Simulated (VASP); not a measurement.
Wanted: the native input for a VASP 6.6.1 run.

```
Task                   : single point
Functional             : PBE
Dispersion             : D3(BJ)
Potentials or basis    : VASP PAW PBE potentials, release 64 (Nb_sv, C, Cl)
Cutoff                 : 520 eV
k mesh                 : 12 × 12 × 1
Occupations            : gaussian, width 0.1 eV
Spin                   : no spin polarisation
Dipole correction      : yes
Further INCAR settings : ALGO = Fast; EDIFF = 1e-07; NBANDS = 30
```

The structure of Nb2CCl2 lies in POSCAR:

```
Nb2CCl2
1.0
    3.3580000000      0.0000000000      0.0000000000
   -1.6790000000      2.9081133059      0.0000000000
    0.0000000000      0.0000000000     35.8890763664
Nb C Cl
2 1 2
Direct
    0.3333333333      0.6666666667      0.5038438260
    0.6666666667      0.3333333333      0.4435196462
    0.0000000000      0.0000000000      0.4736817361
    0.6666666667      0.3333333333      0.5539429267
    0.3333333333      0.6666666667      0.3934205455
```

The cell was built by a generator and needn't be a form met in nature.

These files were run (other wordings do the same):

INCAR

```
SYSTEM = Nb2CCl2
  PREC = Accurate
  ENCUT = 520
  EDIFF = 1E-7
  ISMEAR = 0
  SIGMA = 0.1
  LREAL = .False.
  LASPH = .True.
  NELM = 100
  ALGO = Fast
  ISIF = 2
  LWAVE = .False.
  LCHARG = .True.
  LDIPOL = .True.
  IDIPOL = 3
  DIPOL = 0.5 0.5 0.474
  GGA = PE
  IVDW = 12
  LELF = .True.
  LVHAR = .True.
  LVACPOTAV = .True.
  NBANDS = 30
```

KPOINTS

```
regular mesh
0
Gamma
  12 12 1
  0 0 0
```

Potentials or basis: VASP PAW PBE potentials, release 64 (Nb_sv, C, Cl).

The run is started by

```sh
$ cat potpaw_PBE.64/Nb_sv/POTCAR potpaw_PBE.64/C/POTCAR potpaw_PBE.64/Cl/POTCAR > POTCAR
$ mpirun -np 1 vasp_std > vasp.out
```

It gave:

```yaml
Largest_force: 0.455 eV/Å
Band_gap_on_the_k_mesh: none (metal or under the smearing width)
Dispersion_energy_per_atom: -0.322 eV
Work_function_of_the_upper_face: 4.17 eV
Work_function_of_the_lower_face: 4.17 eV
```

Run time: 17 min on 1 thread of Intel(R) Xeon(R) Platinum 8488C (Sapphire Rapids), on a shared host, peak memory 0.62 GiB.
